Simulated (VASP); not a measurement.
An input for the unnamed code (written as the equivalent of a VASP run, and not itself run):

Unnamed-code input:
```yaml
crystal:
  lattice:
    - [0.0000000, 3.1666337, 3.1666337]
    - [3.1666337, 0.0000000, 3.1666337]
    - [3.1666337, 3.1666337, 0.0000000]
  atoms:
    - { symbol: Sn, position: [0.0000000, 0.0000000, 0.0000000] }
    - { symbol: Sn, position: [0.2500000, 0.2500000, 0.2500000] }
kpoints:
  mp_grid: { grid: [10, 10, 10] }
hamiltonian:
  xc: pbesol
  pseudopotentials: { kind: paw }
scf:
  occupations: { method: methfessel_paxton, width: 0.1 }
  max_iter: 100
relax:
  max_steps: 40
  f_tol: 0.02
  cell: { p_target: 5 }
output: { forces: true, stress: true, eigenvalues: true }
```

Question: Translate this input to VASP (INCAR, KPOINTS, POSCAR, choice of POTCAR).

Answer: Several could match; the one computed here: 
**KPOINTS**
```
Regular mesh
0
G
  10 10 10
0 0 0
```

INCAR:
```
# general
SYSTEM  = Sn
PREC    = Accurate
ENCUT   = 500
LREAL   = F   # projection in real space or not
LASPH   = T

# electronic loop
EDIFF   = 1E-6   # SCF stop (eV)
NELM    = 100
ALGO    = Normal   # blocked Davidson
LMAXMIX = 4

# smearing
ISMEAR  = 1   # Methfessel-Paxton
SIGMA   = 0.1   # width (eV)

# functional
GGA     = PS   # PBEsol

# ions
IBRION  = 2   # conjugate gradients
NSW     = 40
ISIF    = 3   # ions, shape and volume
EDIFFG  = -0.02
PSTRESS = 50   # kbar

# output
LWAVE   = F
LCHARG  = F
```

**POSCAR**
```
Sn
1.0
  0.0000000000   3.1666336792   3.1666336792
  3.1666336792   0.0000000000   3.1666336792
  3.1666336792   3.1666336792   0.0000000000
Sn
2
Direct
  0.0000000000   0.0000000000   0.0000000000
  0.2500000000   0.2500000000   0.2500000000
```

POTCAR, in this order: Sn_d (PBE.64 set). Program: vasp_std.

The two are equivalent in intent, not identical: each code has its own PAW files, so the cut-off isn't converted (ENCUT is set for VASP's; basis.ecutwfc is left out, and the unnamed code then takes the one that its files recommend); the unnamed code stops its SCF on the density residual and VASP on the energy change (EDIFF).

The compound is Sn in the diamond structure, grey tin, stable below 13 °C. It was relaxed first under an external pressure of 5 GPa.
